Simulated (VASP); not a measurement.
OSZICAR of a VASP run on YN (rock salt):

OSZICAR:
```
       N       E                     dE             d eps       ncg     rms          rms(c)
DAV:   1     0.677866512502E+02    0.67787E+02   -0.10017E+04  2496   0.158E+03
DAV:   2    -0.174515733711E+02   -0.85238E+02   -0.78158E+02  3192   0.297E+02
DAV:   3    -0.211872598859E+02   -0.37357E+01   -0.36979E+01  3280   0.567E+01
DAV:   4    -0.212964507131E+02   -0.10919E+00   -0.10911E+00  3208   0.887E+00
DAV:   5    -0.212994977899E+02   -0.30471E-02   -0.30469E-02  3260   0.123E+00    0.461E+01
DAV:   6    -0.176852509861E+02    0.36142E+01   -0.16423E+01  3028   0.348E+01    0.434E+01
DAV:   7    -0.176142167683E+02    0.71034E-01   -0.12287E+00  3216   0.860E+00    0.300E+01
DAV:   8    -0.176244475209E+02   -0.10231E-01   -0.17366E-01  3384   0.417E+00    0.817E+00
DAV:   9    -0.176181226094E+02    0.63249E-02   -0.32217E-02  3252   0.148E+00    0.782E-01
DAV:  10    -0.176180554849E+02    0.67124E-04   -0.71291E-04  3008   0.278E-01    0.639E-01
DAV:  11    -0.176181007455E+02   -0.45261E-04   -0.79586E-04  2740   0.332E-01    0.834E-02
DAV:  12    -0.176181037228E+02   -0.29773E-05   -0.52625E-05  2988   0.817E-02    0.118E-01
DAV:  13    -0.176181032488E+02    0.47391E-06   -0.38687E-06  3660   0.173E-02
   1 F= -.10773006E+02 E0= -.10773021E+02  d E =-.107730E+02
```

Which electronic solver shows in the log?

It is blocked Davidson (ALGO = Normal, or the opening steps of other solvers). The INCAR had ALGO = Normal.

Can the final energy be trusted as converged?

Self-consistency was reached. It stopped with EDIFF = 1E-6, NELM = 100, NSW = 40 and EDIFFG = -0.02 after 1 ionic step (PBE GGA, plane waves, VASP's PBE PAW potentials (set 64)).

The compound is YN in the rock salt structure. This run itself relaxes the cell under an external pressure of 45 GPa, so F and E0 in the last line include the pV term: they are enthalpies, while the energy without it is that of the last DAV step, -17.618 eV.
